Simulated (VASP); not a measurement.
Consider the following.

```
CELL_PARAMETERS angstrom
      0.00000     2.06265     2.06265
      2.06265     0.00000     2.06265
      2.06265     2.06265     0.00000
ATOMIC_POSITIONS crystal
  V  0.00000 0.00000 0.00000
  N  0.50000 0.50000 0.50000
```

Level of theory: PBE GGA with D4 dispersion, VASP's PBE PAW potentials (set 64) (plane waves; VASP). Run with 520 eV cut-off, 15×15×15 Γ-centred mesh, first-order Methfessel-Paxton smearing of 0.10 eV, potentials V_sv N.

Question: Give the stress tensor in GPa (positive for a compressed cell).

Answer: 
```
-9.22   0.00   0.00
 0.00  -9.22   0.00
 0.00   0.00  -9.22
```
The pressure is its mean diagonal, -9.22 GPa.

The compound is VN in the rock salt structure, which distorts at low temperature. This cell is one point of a volume scan, at 1.03 of the reference volume. The run is not spin-polarised, so no magnetic state was tried. VASP warned that the highest band is occupied, so more bands are needed.
